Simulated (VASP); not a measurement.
SnS (space group Fm-3m): the measured cell of entry 1537798 of the Crystallography Open Database is

Space group Fm-3m (No. 225); a = b = c = 5.800 Å, α = β = γ = 90.00°

| atom | site | symmetry | x | y | z |
|---|---|---|---|---|---|
| S | 4a | m-3m | 0.0000 | 0.0000 | 0.0000 |
| Sn | 4b | m-3m | 0.5000 | 0.5000 | 0.5000 |
(The calculation used a cell of 2 atoms; values per cell refer to that cell.)

All values below come from SCAN meta-GGA, VASP's PBE PAW potentials (set 64) (plane waves; VASP). Numerical set-up: 400 eV cut-off, 9×9×9 Γ-centred mesh, tetrahedra with Blöchl corrections, potentials S Sn_d.

The calculation is for a static lattice at zero pressure; the measurement, whose temperature isn't given here, holds thermal and zero-point expansion. The entry's conditions were not checked, so it may have been measured under pressure.

How far does the relaxed conventional cell lie from the measured one?

```
             measured  computed  difference
-----------  --------  --------  ----------
a (Å)           5.800     5.807      +0.1 %
V (Å³/atom)     24.39     24.47      +0.3 %
```

The structure comes from a measured SnS entry (Fm-3m) of the Crystallography Open Database, whose conditions weren't checked. It was relaxed first. Symmetry was kept, so distortions that lower it aren't found.
